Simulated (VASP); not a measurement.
Level of theory: PBE GGA, VASP's PBE PAW potentials (set 64) (plane waves; VASP 6.6.1).

VASP ran on this input.

File POSCAR:
```
BeHg3Se4
1.0
  5.9810828068   0.0000000000   0.0000000000
  0.0000000000   5.9810828068   0.0000000000
  0.0000000000   0.0000000000   5.9810828068
Hg Se Be
3 4 1
Cart
  5.9810828068   5.9810828068   5.9810828068
  2.9905414034   2.9905414034   5.9810828068
  2.9905414034   5.9810828068   2.9905414034
  1.3167471501   1.6737942533   1.6737942533
  4.6643356567   4.3072885535   1.6737942533
  4.6643356567   1.6737942533   4.3072885535
  1.3167471501   4.3072885535   4.3072885535
  5.9810828068   2.9905414034   2.9905414034
```

File KPOINTS:
```
k-points along high-symmetry lines
15
Line-mode
Reciprocal
  0.000000   0.000000   0.000000 ! GAMMA
  0.000000   0.500000   0.000000 ! X

  0.000000   0.500000   0.000000 ! X
  0.500000   0.500000   0.000000 ! M

  0.500000   0.500000   0.000000 ! M
  0.000000   0.000000   0.000000 ! GAMMA

  0.000000   0.000000   0.000000 ! GAMMA
  0.500000   0.500000   0.500000 ! R

  0.500000   0.500000   0.500000 ! R
  0.000000   0.500000   0.000000 ! X

  0.500000   0.500000   0.500000 ! R
  0.500000   0.500000   0.000000 ! M
```

INCAR:
```
SYSTEM=BeHg3Se4
PREC=Accurate; ENCUT=400; LREAL=F
LASPH=T; ICHARG=11
EDIFF=1E-6; NELM=100; ALGO=Normal
LMAXMIX=6
ISMEAR=0; SIGMA=0.05
GGA=PE
LWAVE=F; LCHARG=F
```

POTCAR, in this order: Hg Se Be (PBE.64 set). Program: vasp_std. Read from the step before: CHGCAR.

The run wrote:

### OSZICAR
```
       N       E                     dE             d eps       ncg     rms          rms(c)
DAV:   1     0.372276930346E+03    0.37228E+03   -0.24593E+04  6660   0.120E+03
DAV:   2     0.477371271401E+01   -0.36750E+03   -0.35630E+03  7618   0.304E+02
DAV:   3    -0.194146658697E+02   -0.24188E+02   -0.23775E+02  7977   0.753E+01
DAV:   4    -0.197792980250E+02   -0.36463E+00   -0.36185E+00  7443   0.876E+00
DAV:   5    -0.197852511882E+02   -0.59532E-02   -0.59519E-02  7916   0.101E+00
DAV:   6    -0.197853871143E+02   -0.13593E-03   -0.13592E-03  7577   0.122E-01
DAV:   7    -0.197853896976E+02   -0.25833E-05   -0.25832E-05  7797   0.161E-02
DAV:   8    -0.197853897707E+02   -0.73092E-07   -0.73160E-07  5233   0.239E-03
   1 F= -.19785390E+02 E0= -.19784054E+02  d E =-.267250E-02
```

OUTCAR:
```
 val. band max:        1.4162178261   @ k =   0.5000   0.5000   0.0000

 cond. band min:       1.5120553546   @ k =   0.0000   0.0357   0.0000



 k-point     1 :       0.0000    0.0000    0.0000
  band No.  band energies     occupation
      1     -11.6185      2.00000
      2     -10.7903      2.00000
      3     -10.7903      2.00000
      4     -10.7903      2.00000
      5      -5.0707      2.00000
      6      -5.0707      2.00000
      7      -5.0707      2.00000
      8      -5.0068      2.00000
      9      -5.0068      2.00000
     10      -4.9616      2.00000
     11      -4.6549      2.00000
     12      -4.6549      2.00000
     13      -4.6549      2.00000
     14      -4.6149      2.00000
     15      -4.6149      2.00000
     16      -4.6149      2.00000
     17      -4.5645      2.00000
     18      -4.5645      2.00000
     19      -4.4676      2.00000
     20      -3.4988      2.00000
     21      -3.0329      2.00000
     22      -3.0329      2.00000
     23      -0.8979      2.00000
     24      -0.8979      2.00000
     25      -0.8979      2.00000
     26      -0.3404      2.00000
     27      -0.3404      2.00000
     28      -0.3404      2.00000
     29       1.2982      1.99958
     30       1.3085      1.99879
     31       1.3085      1.99879
     32       1.3085      1.99879
     33       3.5384      0.00000
     34       3.5384      0.00000
     35       4.6902      0.00000
     36       4.6902      0.00000
     37       4.6902      0.00000

 k-point     2 :       0.0000    0.0357    0.0000
  band No.  band energies     occupation
      1     -11.6164      2.00000
      2     -10.7930      2.00000
      3     -10.7903      2.00000
      4     -10.7903      2.00000
      5      -5.0736      2.00000
      6      -5.0702      2.00000
      7      -5.0702      2.00000
      8      -5.0079      2.00000
      9      -5.0050      2.00000
     10      -4.9583      2.00000
     11      -4.6592      2.00000
     12      -4.6592      2.00000
...
```

The band edges that OUTCAR prints are only the levels next to the Fermi level on this path, not the edges of a gap. The 62 electrons fill 31 bands, but bands 30 to 32 meet at Γ, so PBE gives no gap here.

The density is held fixed in this step, so its total energy and stress have no physical meaning. Unless said otherwise, spin-orbit coupling is left out, though it shifts the bands of the heavy elements here.

The structure was generated: BeHg3Se4 was put into an ordered model structure (P-43m), which need not be its known phase. It was relaxed first, which changed the volume by +7 %.
